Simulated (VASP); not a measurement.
Consider the following.

```
Pt
1.0
    0.00000     1.94812     1.94812
    1.94812     0.00000     1.94812
    1.94812     1.94812     0.00000
Pt
1
Direct
  0.00000   0.00000   0.00000
```

Calculation: LDA (Ceperley-Alder, Perdew-Zunger), VASP's LDA PAW potentials (set 64) (plane waves; VASP). Settings: 480 eV cut-off, 20×20×20 Γ-centred mesh, first-order Methfessel-Paxton smearing of 0.10 eV, potentials Pt.

Each row applies one change to this cell, which was relaxed at other settings and keeps the small stress of the first row; at a fixed cut-off the stress holds a Pulay part, so it need not integrate to ΔE exactly. Stress is in GPa, positive when the cell is compressed.

```json
[
 {"change": "none", "ΔE (meV/atom)": "0.0", "σxx": "0.12", "σyy": "0.12", "σzz": "0.12", "largest shear component, with its sign (GPa)": "0.00", "largest force (eV/Å)": "0.000"},
 {"change": "isotropic strain of +0.5 %", "ΔE (meV/atom)": "2.8", "σxx": "-4.30", "σyy": "-4.30", "σzz": "-4.30", "largest shear component, with its sign (GPa)": "0.00", "largest force (eV/Å)": "0.000"},
 {"change": "isotropic strain of -0.5 %", "ΔE (meV/atom)": "3.6", "σxx": "4.94", "σyy": "4.94", "σzz": "4.94", "largest shear component, with its sign (GPa)": "0.00", "largest force (eV/Å)": "0.000"},
 {"change": "isotropic strain of +1.0 %", "ΔE (meV/atom)": "11.6", "σxx": "-8.36", "σyy": "-8.36", "σzz": "-8.36", "largest shear component, with its sign (GPa)": "0.00", "largest force (eV/Å)": "0.000"},
 {"change": "isotropic strain of -1.0 %", "ΔE (meV/atom)": "14.0", "σxx": "10.18", "σyy": "10.18", "σzz": "10.18", "largest shear component, with its sign (GPa)": "0.00", "largest force (eV/Å)": "0.000"},
 {"change": "isotropic strain of +1.5 %", "ΔE (meV/atom)": "26.0", "σxx": "-12.07", "σyy": "-12.07", "σzz": "-12.07", "largest shear component, with its sign (GPa)": "0.00", "largest force (eV/Å)": "0.000"},
 {"change": "isotropic strain of -1.5 %", "ΔE (meV/atom)": "31.7", "σxx": "15.88", "σyy": "15.88", "σzz": "15.88", "largest shear component, with its sign (GPa)": "0.00", "largest force (eV/Å)": "0.000"},
 {"change": "isotropic strain of +2.0 %", "ΔE (meV/atom)": "45.6", "σxx": "-15.46", "σyy": "-15.46", "σzz": "-15.46", "largest shear component, with its sign (GPa)": "0.00", "largest force (eV/Å)": "0.000"},
 {"change": "isotropic strain of -2.0 %", "ΔE (meV/atom)": "57.1", "σxx": "22.06", "σyy": "22.06", "σzz": "22.06", "largest shear component, with its sign (GPa)": "0.00", "largest force (eV/Å)": "0.000"},
 {"change": "isotropic strain of +2.5 %", "ΔE (meV/atom)": "70.2", "σxx": "-18.54", "σyy": "-18.54", "σzz": "-18.54", "largest shear component, with its sign (GPa)": "0.00", "largest force (eV/Å)": "0.000"},
 {"change": "isotropic strain of -2.5 %", "ΔE (meV/atom)": "90.8", "σxx": "28.75", "σyy": "28.75", "σzz": "28.75", "largest shear component, with its sign (GPa)": "0.00", "largest force (eV/Å)": "0.000"},
 {"change": "isotropic strain of +3.0 %", "ΔE (meV/atom)": "99.2", "σxx": "-21.35", "σyy": "-21.35", "σzz": "-21.35", "largest shear component, with its sign (GPa)": "0.00", "largest force (eV/Å)": "0.000"},
 {"change": "isotropic strain of -3.0 %", "ΔE (meV/atom)": "133.2", "σxx": "35.99", "σyy": "35.99", "σzz": "35.99", "largest shear component, with its sign (GPa)": "0.00", "largest force (eV/Å)": "0.000"}
]
```

Failed runs are left out, and for metals the shear rows, which the mesh's noise covers.

The compound is Pt in the fcc structure.
